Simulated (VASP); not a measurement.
Given:

```
CELL_PARAMETERS angstrom
      5.81435     0.00000     0.00000
      0.00000     8.04219     0.00000
      0.00000     0.00000     5.54518
ATOMIC_POSITIONS crystal
  Gd 0.06034 0.75000 0.98114
  Gd 0.93966 0.25000 0.01886
  Gd 0.43966 0.25000 0.48114
  Gd 0.56034 0.75000 0.51886
  Sc 0.50000 0.50000 0.00000
  Sc 0.00000 0.50000 0.50000
  Sc 0.00000 0.00000 0.50000
  Sc 0.50000 0.00000 0.00000
  O  0.30385 0.56502 0.69357
  O  0.69615 0.43498 0.30643
  O  0.19615 0.43498 0.19357
  O  0.80385 0.56502 0.80643
  O  0.80385 0.93498 0.80643
  O  0.19615 0.06502 0.19357
  O  0.69615 0.06502 0.30643
  O  0.30385 0.93498 0.69357
  O  0.55166 0.25000 0.87629
  O  0.44834 0.75000 0.12371
  O  0.94834 0.75000 0.37629
  O  0.05166 0.25000 0.62371
```

Method: PBE GGA, VASP's PBE PAW potentials (set 64) (plane waves; VASP). Run with LREAL = Auto, 400 eV cut-off, 4×3×4 Γ-centred mesh, Gaussian smearing of 0.020 eV, potentials Gd Sc_sv O.

At this cut-off the stress carries a Pulay error, which pulls relaxed volumes low. The run has a spin-polarised start. It ended ferromagnetic. Other spin orders were not tried in this run.

Problem. Give the stress tensor in GPa (positive for a compressed cell).

Solution. 
```
-7.37   0.00   0.00
 0.00  -6.65   0.00
 0.00   0.00  -7.49
```
The pressure is its mean diagonal, -7.17 GPa.

The structure is a computed database's GdScO3 entry with its cell scaled, so the stress is not that of the entry's own cell; how it stands against other phases isn't given here. The cell was not relaxed at this level.
